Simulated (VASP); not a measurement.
Energy against volume of Ag₂O (cuprite). All values below come from PBEsol GGA, VASP's PBE PAW potentials (set 64) (plane waves; VASP). Numerical set-up: 520 eV cut-off, 7×7×7 Γ-centred mesh, first-order Methfessel-Paxton smearing of 0.10 eV, potentials Ag O.

```
V (Å³/atom)  E (eV/atom)
-----------  -----------
16.324          -3.97523
16.845          -3.99010
17.366          -3.99464
17.886          -3.99063
```

Task: Fit these four points and predict the energy of the run at 18.407 Å³/atom.

Result: A cubic in V^(−2/3), the third-order Birch-Murnaghan form, passes through the four points with V0 = 17.37 Å³/atom and B0 = 88 GPa, and gives -3.9795 eV/atom there. The run gave -3.9795 eV/atom, -0.0 meV/atom from the fit; all five points give B0 = 87 GPa.

The compound is Ag2O in the cuprite structure. It was relaxed first.
